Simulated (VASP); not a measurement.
# ScAlSe3 (Amm2) in VASP: single point with PBE

Aim: the single point of ScAlSe3 with PBE.

All numbers are computed with VASP 6.6.1; they aren't measurements. Logs are shortened: lines on timing, memory, paths and dates and some standing lists are left out, and cuts for length are marked.

### 1 The cell of the first run

It takes space group Amm2 (No. 38, orthorhombic). The conventional cell has a = 4.862 Å, b = 6.876 Å, c = 6.876 Å, α = 90.00°, β = 90.00°, γ = 90.00°. Sc (site symmetry mm2) has 12 Se at 3.33 to 3.54 Å and 8 Al at 4.15 to 4.27 Å within 4.4 Å. Within 3.2 Å of Al (site symmetry mm2) lie 6 Se at 2.43 to 2.44 Å. Within 3.2 Å of Se (site symmetry m) lie 2 Al at 2.43 to 2.44 Å. Within 3.2 Å of Se (site symmetry mm2) lie 2 Al at 2.43 Å.

### 2 Single point, PBE (atoms displaced along a vibrational mode)

Input file INCAR:

```
PREC = Accurate
ENCUT = 520
EDIFF = 1E-6
ISMEAR = 1
SIGMA = 0.2
LREAL = F
LASPH = T
NELM = 100
ALGO = Normal
ISIF = 2
LWAVE = F
LCHARG = F
GGA = PE
NBANDS = 24
```

Input file KPOINTS:

```
regular mesh
0
Gamma
  8 8 8
```

Input file POSCAR:

```
ScAlSe3
1.0
    4.8618479548      0.0000000000      0.0000000000
    0.0000000000      4.8618479548      0.0000000000
    0.0000000000      0.0000000000      4.8618479548
Sc Al Se
1 1 3
Direct
    0.0000000000     -0.0116351937     -0.0116351937
    0.5000000000      0.4989898089      0.4989898089
    0.5000000000      0.5034368770      0.0000949712
    0.5000000000      0.0000949712      0.5034368770
    0.0000000000      0.5034368770      0.5034368770
```

Potentials or basis: VASP PAW PBE potentials, release 64 (Sc_sv, Al, Se).

Started as:

```console
$ cat potpaw_PBE.64/Sc_sv/POTCAR potpaw_PBE.64/Al/POTCAR potpaw_PBE.64/Se/POTCAR > POTCAR
$ mpirun -np 1 vasp_std > vasp.out
```

OUTCAR:

```text
PREC = Accurate
   ENCUT = 520
   EDIFF = 1E-6
   ISMEAR = 1
   LREAL = F
   LASPH = T
   NELM = 100
   ISIF = 2
   GGA = PE

 ion  position               nearest neighbor table
   1  0.000  0.988  0.988-
   2  0.500  0.499  0.499-   3 2.43   4 2.43   5 2.43   5 2.43   4 2.44   3 2.44
   3  0.500  0.503  0.000-   2 2.43   2 2.44
   4  0.500  0.000  0.503-   2 2.43   2 2.44
   5  0.000  0.503  0.503-   2 2.43   2 2.43

  LATTYP: Found a simple cubic cell.
 ALAT       =     4.8618479548

  Lattice vectors:

 A1 = (   4.8618479548,   0.0000000000,   0.0000000000)
 A2 = (   0.0000000000,   4.8618479548,   0.0000000000)
 A3 = (   0.0000000000,   0.0000000000,   4.8618479548)

Analysis of symmetry for initial positions (statically):
=====================================================================
 Subroutine PRICEL returns:
 Original cell was already a primitive cell.

 Routine SETGRP: Setting up the symmetry group for a
 simple cubic supercell.

 Subroutine GETGRP returns: Found  4 space group operations
 (whereof  4 operations were pure point group operations)
 out of a pool of 48 trial point group operations.

The static configuration has the point symmetry C_2v.

Analysis of symmetry for dynamics (positions and initial velocities):
=====================================================================
 Subroutine PRICEL returns:
 Original cell was already a primitive cell.

 Routine SETGRP: Setting up the symmetry group for a
 simple cubic supercell.

 Subroutine GETGRP returns: Found  4 space group operations
 (whereof  4 operations were pure point group operations)
 out of a pool of 48 trial point group operations.

The dynamic configuration has the point symmetry C_2v.

 Subroutine INISYM returns: Found  4 space group operations
 (whereof  4 operations are pure point group operations),
 and found     1 'primitive' translations

----------------------------------------------------------------------------------------

                                     Primitive cell

  volume of cell :     114.9222

  direct lattice vectors                    reciprocal lattice vectors
     4.861847955  0.000000000  0.000000000     0.205683108  0.000000000  0.000000000
     0.000000000  4.861847955  0.000000000     0.000000000  0.205683108  0.000000000
     0.000000000  0.000000000  4.861847955     0.000000000  0.000000000  0.205683108

  length of vectors
     4.861847955  4.861847955  4.861847955     0.205683108  0.205683108  0.205683108

  position of ions in fractional coordinates (direct lattice)
     0.000000000  0.988364806  0.988364806
     0.500000000  0.498989809  0.498989809
     0.500000000  0.503436877  0.000094971
     0.500000000  0.000094971  0.503436877
     0.000000000  0.503436877  0.503436877

  ion indices of the primitive-cell ions
   primitive index   ion index
                 1           1
                 2           2
                 3           3
                 4           4
                 5           5

----------------------------------------------------------------------------------------

 KPOINTS: regular mesh

Automatic generation of k-mesh.
 Grid dimensions read from file:
 generate k-points for:    8    8    8

 Generating k-lattice:

  Cartesian coordinates                     Fractional coordinates (reciprocal lattice)
     0.025710389  0.000000000  0.000000000     0.125000000  0.000000000  0.000000000
     0.000000000  0.025710389  0.000000000     0.000000000  0.125000000  0.000000000
     0.000000000  0.000000000  0.025710389     0.000000000  0.000000000  0.125000000

  Length of vectors
     0.025710389  0.025710389  0.025710389

  Shift w.r.t. Gamma in fractional coordinates (k-lattice)
     0.000000000  0.000000000  0.000000000

 Subroutine IBZKPT returns following result:
 ===========================================

 Found    105 irreducible k-points:

 Following reciprocal coordinates:
            Coordinates               Weight
  0.000000  0.000000  0.000000      1.000000
  0.125000  0.000000  0.000000      2.000000
  0.000000  0.125000  0.000000      4.000000
  0.250000  0.000000  0.000000      2.000000
  0.000000  0.250000  0.000000      4.000000
  0.375000  0.000000  0.000000      2.000000
[... 16 lines left out ...]
  0.125000  0.000000  0.500000      4.000000
  0.250000  0.250000  0.000000      8.000000
 [... further k-points ...]
   k-points           NKPTS =    105   k-points in BZ     NKDIM =    105   number of bands    NBANDS=     24
   number of dos      NEDOS =    301   number of ions     NIONS =      5
   total plane-waves  NPLWV =  46656
   dimension x,y,z NGX =    36 NGY =   36 NGZ =   36
   dimension x,y,z NGXF=    72 NGYF=   72 NGZF=   72
   ions per type =               1   1   3
   NGX,Y,Z   is equivalent  to a cutoff of  12.31, 12.31, 12.31 a.u.
   NGXF,Y,Z  is equivalent  to a cutoff of  24.62, 24.62, 24.62 a.u.
 SYSTEM =  unknown system
   PREC   = accura    normal or accurate (medium, high low for compatibility)
   ISTART =      0    job   : 0-new  1-cont  2-samecut
   ICHARG =      2    charge: 1-file 2-atom 10-const
   ISPIN  =      1    spin polarized calculation?
   LNONCOLLINEAR =      F non collinear calculations
   LSORBIT =      F    spin-orbit coupling
   LASPH  =      T    aspherical Exc in radial PAW
   ENCUT  =  520.0 eV  38.22 Ry    6.18 a.u.   9.04  9.04  9.04*2*pi/ulx,y,z
   NELM   =    100;   NELMIN=  2; NELMDL= -5     # of ELM steps
   EDIFF  = 0.1E-05   stopping-criterion for ELM
   LREAL  =      F    real-space projection
   EDIFFG = 0.1E-04   stopping-criterion for IOM
   NSW    =      0    number of steps for IOM
   IBRION =     -1    ionic relax: 0-MD 1-quasi-New 2-CG
   NFREE  =      0    steps in history (QN), initial steepest desc. (CG)
   ISIF   =      2    stress and relaxation
   ISYM   =      2    0-nonsym 1-usesym 2-fastsym
   POTIM  = 0.5000    time-step for ionic-motion
   TEBEG  =    0.0;   TEEND  =   0.0 temperature during run
   PSTRESS=    0.0 pullay stress
   NELECT =      32.0000    total number of electrons
   NUPDOWN=      -1.0000    fix difference up-down
   EMIN   =  10.00;   EMAX   =-10.00  energy-range for DOS
   EFERMI =   0.00;   METHOD = LEGACY
   ISMEAR =     1;   SIGMA  =   0.20  broadening in eV -4-tet -1-fermi 0-gaus
   EFERMI_NEDOS =   21; number of points for ismear=-14 and -15
   IALGO  =     38    algorithm
   IMIX   =      4    mixing-type and parameters
     AMIX     =   0.40;   BMIX     =  1.00
     AMIX_MAG =   1.60;   BMIX_MAG =  1.00
  volume/ion in A,a.u.               =      22.98       155.11
  Fermi-wavevector in a.u.,A,eV,Ry     =   1.069031  2.020175 15.549096  1.142826
  Thomas-Fermi vector in A             =   2.204697
   LORBIT       =      0    0 simple, 1 ext, 2 COOP (PROOUT), +10 PAW based schemes
   GGA     = PE    functional components
   LHFCALC =     F    Hartree Fock is set to
   AEXX    =    0.0000 exact exchange contribution
   IVDW    =     0    specifies the selected vdW correction
   LEPSILON=     F    determine dielectric tensor
   LRPA    =     F    only Hartree local field effects (RPA)
 non-spin polarized calculation
 Methfessel and Paxton  Order N= 1 SIGMA  =   0.20
  energy-cutoff  :      520.00
  volume of cell :      114.92
 maximum number of plane-waves:      3136
   NGX = 19   NGY = 19   NGZ = 19

 number of electron      32.0000001 magnetization

 Free energy of the ion-electron system (eV)
  ---------------------------------------------------
  ext. energy  EPLUGINS =         0.00000000
  ---------------------------------------------------
  free energy    TOTEN  =       -22.85767870 eV

  energy without entropy =      -22.86242869  energy(sigma->0) =      -22.85926203

 E-fermi :   4.4773     XC(G=0):  -9.5814

 val. band max:        4.4050909514   @ k =   0.1250   0.5000   0.5000
 cond. band min:       4.5306080005   @ k =   0.0000   0.2500   0.1250
 fundamental gap:      0.1255170490
 Fermi energy:         4.4773161774

 k-point     1 :       0.0000    0.0000    0.0000
  band No.  band energies     occupation
      1     -47.1100      2.00000
      2     -25.6577      2.00000
      3     -25.6548      2.00000
      4     -25.6534      2.00000
      5     -10.0025      2.00000
      6      -7.5302      2.00000
[... 16 lines left out ...]
     23       6.1335     -0.00000
     24       9.6133      0.00000

 k-point     2 :       0.1250    0.0000    0.0000
  band No.  band energies     occupation
      1     -47.1100      2.00000
      2     -25.6577      2.00000
      3     -25.6547      2.00000
      4     -25.6537      2.00000
      5      -9.9412      2.00000
      6      -7.6402      2.00000
[... 16 lines left out ...]
     23       6.6916     -0.00000
     24       9.5963      0.00000

 k-point     3 :       0.0000    0.1250    0.0000
  band No.  band energies     occupation
      1     -47.1100      2.00000
      2     -25.6578      2.00000
      3     -25.6549      2.00000
      4     -25.6534      2.00000
      5      -9.9413      2.00000
      6      -7.6386      2.00000
[... 16 lines left out ...]
     23       6.6924     -0.00000
     24       9.6011      0.00000

 k-point     4 :       0.2500    0.0000    0.0000
  band No.  band energies     occupation
      1     -47.1099      2.00000
      2     -25.6576      2.00000
      3     -25.6547      2.00000
      4     -25.6544      2.00000
      5      -9.7673      2.00000
      6      -7.9281      2.00000
[... 16 lines left out ...]
     23       7.7021     -0.00000
     24       9.5633      0.00000

 k-point     5 :       0.0000    0.2500    0.0000
  band No.  band energies     occupation
      1     -47.1099      2.00000
      2     -25.6582      2.00000
      3     -25.6551      2.00000
      4     -25.6534      2.00000
      5      -9.7676      2.00000
      6      -7.9262      2.00000
[... 16 lines left out ...]
     23       7.7034     -0.00000
     24       9.5666      0.00000

 k-point     6 :       0.3750    0.0000    0.0000
  band No.  band energies     occupation
      1     -47.1099      2.00000
      2     -25.6576      2.00000
      3     -25.6551      2.00000
      4     -25.6546      2.00000
      5      -9.5254      2.00000
      6      -8.2793      2.00000
[... 16 lines left out ...]
     23       8.5359      0.00000
     24       8.6903      0.00000
[... 379 lines left out ...]
 k-point    21 :       0.5000    0.1250    0.0000
  band No.  band energies     occupation
      1     -47.1099      2.00000
      2     -25.6577      2.00000
      3     -25.6553      2.00000
      4     -25.6547      2.00000
      5      -9.3157      2.00000
      6      -8.4592      2.00000
[... 16 lines left out ...]
     23       7.5366     -0.00000
     24       9.1941      0.00000

 k-point    22 :       0.0000    0.5000    0.1250
  band No.  band energies     occupation
      1     -47.1099      2.00000
      2     -25.6589      2.00000
      3     -25.6555      2.00000
      4     -25.6532      2.00000
      5      -9.3174      2.00000
      6      -8.4560      2.00000
[... 16 lines left out ...]
     23       7.5344     -0.00000
     24       9.1897      0.00000

 k-point    23 :       0.1250    0.0000    0.5000
  band No.  band energies     occupation
      1     -47.1099      2.00000
      2     -25.6589      2.00000
      3     -25.6553      2.00000
      4     -25.6535      2.00000
      5      -9.3174      2.00000
      6      -8.4560      2.00000
[... 16 lines left out ...]
     23       7.5338     -0.00000
     24       9.1892      0.00000

 k-point    24 :       0.2500    0.2500    0.0000
  band No.  band energies     occupation
      1     -47.1099      2.00000
      2     -25.6581      2.00000
      3     -25.6550      2.00000
      4     -25.6543      2.00000
      5      -9.5371      2.00000
      6      -8.0016      2.00000
[... 16 lines left out ...]
     23       8.3420     -0.00000
     24       9.7855      0.00000

 [... further k-points ...]

------------------------ aborting loop because EDIFF is reached ----------------------------------------

  FORCE on cell =-STRESS in cart. coord.  units (eV):
  Direction    XX          YY          ZZ          XY          YZ          ZX
  --------------------------------------------------------------------------------------
  -------------------------------------------------------------------------------------
  Total        0.0777780      0.1193339      0.1193339     -0.0000000      0.0180949      0.0000000
  in kB        1.0843339      1.6636816      1.6636816     -0.0000000      0.2522682      0.0000000
  external PRESSURE =       1.4705657 kB  Pullay stress =       0.0000000 kB

 VOLUME and BASIS-vectors are now :
 -----------------------------------------------------------------------------
  energy-cutoff  :      520.00
  volume of cell :      114.92
      direct lattice vectors                 reciprocal lattice vectors
     4.861847955  0.000000000  0.000000000     0.205683108  0.000000000  0.000000000
     0.000000000  4.861847955  0.000000000     0.000000000  0.205683108  0.000000000
     0.000000000  0.000000000  4.861847955     0.000000000  0.000000000  0.205683108

 POSITION                                       TOTAL-FORCE (eV/Angst)
 -----------------------------------------------------------------------------------
      0.00000      4.80528      4.80528         0.000000     -0.319464     -0.319464
      2.43092      2.42601      2.42601         0.000000     -0.017158     -0.017158
      2.43092      2.44763      0.00046         0.000000      0.166893      0.003574
      2.43092      0.00046      2.44763         0.000000      0.003574      0.166893
      0.00000      2.44763      2.44763         0.000000      0.166155      0.166155
 -----------------------------------------------------------------------------------
    total drift:                                0.000000      0.000476      0.000476

  FREE ENERGIE OF THE ION-ELECTRON SYSTEM (eV)
  ---------------------------------------------------
  free  energy   TOTEN  =       -22.8576787021 eV

  energy  without entropy=      -22.8624286893  energy(sigma->0) =      -22.85926203
```

It took 86 s on 1 thread of Intel Xeon 6975P-C (Granite Rapids), shared host; peak memory 0.41 GiB.

Results:

| Quantity | Value |
| --- | --- |
| Free energy | -22.8577 eV |
| Pressure | 0.1 GPa |
| Largest force | 0.452 eV/Å |
| Band gap on the k mesh | zero (bands 16 and 17 overlap by 1.27 eV) |

Forces on the atoms (eV/Å):
```
Sc   0.000 -0.319 -0.319
Al   0.000 -0.017 -0.017
Se   0.000  0.167  0.004
Se   0.000  0.004  0.167
Se   0.000  0.166  0.166
```

Caveat: the cell differs from its parent crystal (atoms displaced along a vibrational mode).
